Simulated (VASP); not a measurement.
Consider the following.

```
CELL_PARAMETERS angstrom
      9.31125     0.00000     0.00000
      0.00000     9.31125     0.00000
      0.00000     0.00000     8.90603
ATOMIC_POSITIONS crystal
  Ti 0.00000 0.00000 0.00000
  Ti 0.25000 0.25000 0.16667
  Ti 0.00000 0.00000 0.33333
  Ti 0.25000 0.25000 0.50000
  Ti 0.00000 0.00000 0.66667
  Ti 0.25000 0.25000 0.83333
  Ti 0.00000 0.50000 0.00000
  Ti 0.25000 0.75000 0.16667
  Ti 0.00000 0.50000 0.33333
  Ti 0.25000 0.75000 0.50000
  Ti 0.00000 0.50000 0.66667
  Ti 0.25000 0.75000 0.83333
  Ti 0.50000 0.00000 0.00000
  Ti 0.75000 0.25000 0.16667
  Ti 0.50000 0.00000 0.33333
  Ti 0.75000 0.25000 0.50000
  Ti 0.50000 0.00000 0.66667
  Ti 0.75000 0.25000 0.83333
  Ti 0.49825 0.49956 0.99555
  Ti 0.75000 0.75000 0.16667
  Ti 0.75000 0.75000 0.50000
  Ti 0.50106 0.49540 0.66964
  Ti 0.75000 0.75000 0.83333
  O  0.15250 0.15250 0.00000
  O  0.40250 0.09750 0.16667
  O  0.09750 0.40250 0.16667
  O  0.34750 0.34750 0.00000
  O  0.15250 0.15250 0.33333
  O  0.40250 0.09750 0.50000
  O  0.09750 0.40250 0.50000
  O  0.34565 0.34311 0.32982
  O  0.15250 0.15250 0.66667
  O  0.40250 0.09750 0.83333
  O  0.09750 0.40250 0.83333
  O  0.34750 0.34750 0.66667
  O  0.15250 0.65250 0.00000
  O  0.09750 0.90250 0.16667
  O  0.34750 0.84750 0.00000
  O  0.15250 0.65250 0.33333
  O  0.40342 0.59445 0.50323
  O  0.09750 0.90250 0.50000
  O  0.34750 0.84750 0.33333
  O  0.15250 0.65250 0.66667
  O  0.40250 0.59750 0.83333
  O  0.09750 0.90250 0.83333
  O  0.34750 0.84750 0.66667
  O  0.65250 0.15250 0.00000
  O  0.90250 0.09750 0.16667
  O  0.59580 0.39858 0.16248
  O  0.84750 0.34750 0.00000
  O  0.65250 0.15250 0.33333
  O  0.90250 0.09750 0.50000
  O  0.60047 0.40778 0.49512
  O  0.84750 0.34750 0.33333
  O  0.65250 0.15250 0.66667
  O  0.90250 0.09750 0.83333
  O  0.59750 0.40250 0.83333
  O  0.84750 0.34750 0.66667
  O  0.65250 0.65250 0.00000
  O  0.90250 0.59750 0.16667
  O  0.59750 0.90250 0.16667
  O  0.84750 0.84750 0.00000
  O  0.65718 0.65339 0.33033
  O  0.90250 0.59750 0.50000
  O  0.59750 0.90250 0.50000
  O  0.84750 0.84750 0.33333
  O  0.65250 0.65250 0.66667
  O  0.90250 0.59750 0.83333
  O  0.59750 0.90250 0.83333
  O  0.84750 0.84750 0.66667
```
Cell charge -1.

Calculation: PBE GGA, VASP's PBE PAW potentials (set 64) (plane waves; VASP). Numerical set-up: PREC = Normal, LREAL = Auto, ISYM = 0, NELECT = 375.0, EDIFF = 1E-5, 400 eV cut-off, 1×1×1 Γ-centred mesh, Gaussian smearing of 0.050 eV, potentials Ti O. Starting moments (MAGMOM): 70*0.0429. The cell's moment is fixed (NUPDOWN = 3). This holds the defect in an excited high-spin state, with one electron in the conduction band and two holes in the O 2p bands; without that excitation, this charge state has a single hole and 1 μB.

At this cut-off the stress carries a Pulay error, which pulls relaxed volumes low. The cell is charged, with a uniform compensating background. The supercell is sampled at Γ alone, which is coarse: total energies, pressure and levels can be off, energies of defects by several tenths of an eV.

**Question.** The ions are relaxed. What does this cell relax into?

**Answer.** 
```
CELL_PARAMETERS angstrom
      9.31125     0.00000     0.00000
      0.00000     9.31125     0.00000
      0.00000     0.00000     8.90603
ATOMIC_POSITIONS crystal
  Ti 0.99181 0.00751 0.99762
  Ti 0.25648 0.25371 0.16960
  Ti 0.98536 0.01461 0.33865
  Ti 0.25485 0.25539 0.49359
  Ti 0.01391 0.98594 0.66447
  Ti 0.24682 0.24739 0.83120
  Ti 0.00001 0.49669 0.00102
  Ti 0.22702 0.77288 0.16695
  Ti 0.00064 0.49775 0.33390
  Ti 0.25636 0.74383 0.49616
  Ti 0.00044 0.50354 0.66714
  Ti 0.25907 0.74084 0.83534
  Ti 0.50321 0.99987 0.00097
  Ti 0.73553 0.26432 0.16658
  Ti 0.50229 0.99944 0.33392
  Ti 0.74483 0.25536 0.49911
  Ti 0.49652 0.99967 0.66718
  Ti 0.75802 0.24192 0.82898
  Ti 0.51644 0.48336 0.98111
  Ti 0.74612 0.74343 0.16960
  Ti 0.74451 0.74508 0.49356
  Ti 0.49864 0.50088 0.64401
  Ti 0.75226 0.75274 0.83089
  O  0.15037 0.15242 0.99931
  O  0.40111 0.09743 0.16633
  O  0.09742 0.40040 0.16732
  O  0.34745 0.35388 0.00119
  O  0.14749 0.15216 0.33460
  O  0.40139 0.09770 0.49957
  O  0.09923 0.40347 0.50170
  O  0.34206 0.34349 0.33258
  O  0.15305 0.14857 0.66962
  O  0.40154 0.09854 0.83635
  O  0.10000 0.40277 0.83319
  O  0.34818 0.34760 0.66863
  O  0.15831 0.64823 0.00648
  O  0.09074 0.90921 0.16852
  O  0.35174 0.84158 0.00651
  O  0.15573 0.64996 0.32819
  O  0.39496 0.60487 0.50927
  O  0.09777 0.90220 0.49445
  O  0.35005 0.84421 0.32813
  O  0.14889 0.65502 0.66973
  O  0.40382 0.59608 0.83419
  O  0.09948 0.90049 0.84094
  O  0.34501 0.85101 0.66972
  O  0.65337 0.14895 0.99842
  O  0.89912 0.10073 0.16520
  O  0.59714 0.40283 0.15367
  O  0.85101 0.34653 0.99843
  O  0.65185 0.15121 0.33275
  O  0.90264 0.09724 0.50962
  O  0.60593 0.39416 0.51323
  O  0.84881 0.34807 0.33267
  O  0.65390 0.14687 0.66883
  O  0.90373 0.09615 0.82984
  O  0.60367 0.39629 0.82615
  O  0.85317 0.34602 0.66887
  O  0.64598 0.65249 0.00120
  O  0.90248 0.59883 0.16633
  O  0.59960 0.90256 0.16734
  O  0.84752 0.84950 0.99929
  O  0.65637 0.65792 0.33259
  O  0.90219 0.59851 0.49956
  O  0.59650 0.90075 0.50169
  O  0.84780 0.85239 0.33459
  O  0.65219 0.65177 0.66864
  O  0.90132 0.59836 0.83637
  O  0.59721 0.89997 0.83319
  O  0.85136 0.84676 0.66967
```
Cell charge -1. The cell ends with 3.00 μB, on the first 30 sites -0.02 0.00 -0.02 0.00 -0.02 0.00 0.10 0.02 0.11 0.04 0.10 0.03 0.10 0.03 0.11 0.04 0.10 0.03 -0.01 0.00 0.00 -0.02 0.00 0.06 0.04 0.04 0.03 0.05 0.03 0.03 μB.

**Question.** How much energy does the relaxation gain?

**Answer.** The energy (σ→0) changes by -42.6 meV/atom, in 30 ionic steps, the first 25 of which are listed.

| step | E(σ→0) (eV) | max force (eV/Å) | pressure (GPa) | volume (Å³) |
|---|---|---|---|---|
| 1 | -602.8907 | 4.232 | -3.54 | 772.15 |
| 2 | -604.7353 | 2.741 | -1.64 | 772.15 |
| 3 | -604.8503 | 1.637 | -2.36 | 772.15 |
| 4 | -605.4059 | 2.294 | -1.67 | 772.15 |
| 5 | -605.4416 | 1.819 | -1.91 | 772.15 |
| 6 | -605.5772 | 1.566 | -2.18 | 772.15 |
| 7 | -605.6047 | 1.012 | -2.13 | 772.15 |
| 8 | -605.7242 | 0.514 | -2.08 | 772.15 |
| 9 | -605.7277 | 0.549 | -2.06 | 772.15 |
| 10 | -605.7943 | 0.317 | -1.94 | 772.15 |
| 11 | -605.7969 | 0.398 | -1.91 | 772.15 |
| 12 | -605.8277 | 0.446 | -1.95 | 772.15 |
| 13 | -605.8290 | 0.324 | -1.94 | 772.15 |
| 14 | -605.8487 | 0.244 | -1.96 | 772.15 |
| 15 | -605.8487 | 0.251 | -1.96 | 772.15 |
| 16 | -605.8616 | 0.139 | -2.00 | 772.15 |
| 17 | -605.8619 | 0.156 | -2.00 | 772.15 |
| 18 | -605.8682 | 0.141 | -2.02 | 772.15 |
| 19 | -605.8682 | 0.142 | -2.02 | 772.15 |
| 20 | -605.8719 | 0.112 | -1.98 | 772.15 |
| 21 | -605.8719 | 0.084 | -1.98 | 772.15 |
| 22 | -605.8739 | 0.095 | -1.97 | 772.15 |
| 23 | -605.8739 | 0.100 | -1.96 | 772.15 |
| 24 | -605.8750 | 0.063 | -1.98 | 772.15 |
| 25 | -605.8750 | 0.066 | -1.98 | 772.15 |

The cell is a supercell with a defect, built from TiO2 (rutile): vac_Ti-vac_O, charge -1.
